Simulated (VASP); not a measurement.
VASP runs on Sn (diamond) share one base input (PBE GGA, plane waves, VASP's PBE PAW potentials (set 64)) and change the settings named in each case.

**INCAR**
```
SYSTEM = Sn
PREC = Accurate
ENCUT = 400
EDIFF = 1E-6
NELM = 100
ALGO = Normal
LREAL = .FALSE.
LASPH = .TRUE.
ISMEAR = 0
SIGMA = 0.05
GGA = PE
LMAXMIX = 4
LWAVE = .FALSE.
LCHARG = .FALSE.
ISIF = 2
```

POSCAR:
```
Sn
1
    0.0000000000     3.3093900000     3.3093900000
    3.3093900000     0.0000000000     3.3093900000
    3.3093900000     3.3093900000     0.0000000000
Sn
2
Direct
  0.0000000000   0.0000000000   0.0000000000
  0.2500000000   0.2500000000   0.2500000000
```

KPOINTS:
```
K-points
0
G
6 6 6
0 0 0
```

POTCAR, in this order: Sn_d (PBE.64 set). Program: vasp_std.

| change | pressure (GPa) | electronic steps |
|---|---|---|
| base run | 0.59 | 12 |
| EDIFF = 1E-2 | -0.95 | 8 |
| EDIFF = 1E-3 | 0.64 | 9 |
| EDIFF = 1E-4 | 0.70 | 10 |
| EDIFF = 1E-5 | 0.56 | 11 |
| EDIFF = 1E-8 | 0.58 | 14 |
 Unless said otherwise, spin-orbit coupling is left out, though it shifts the bands of the heavy elements here.

Left out are runs that ran out of time, are held back, or changed the cell or the kind of run, fixed moments of cells without a moment, rows past the twelfth, gaps on odd meshes, pressures of charged cells and columns that move by less than the noise.

The compound is Sn in the diamond structure, grey tin, stable below 13 °C. The cell was not relaxed at this level.
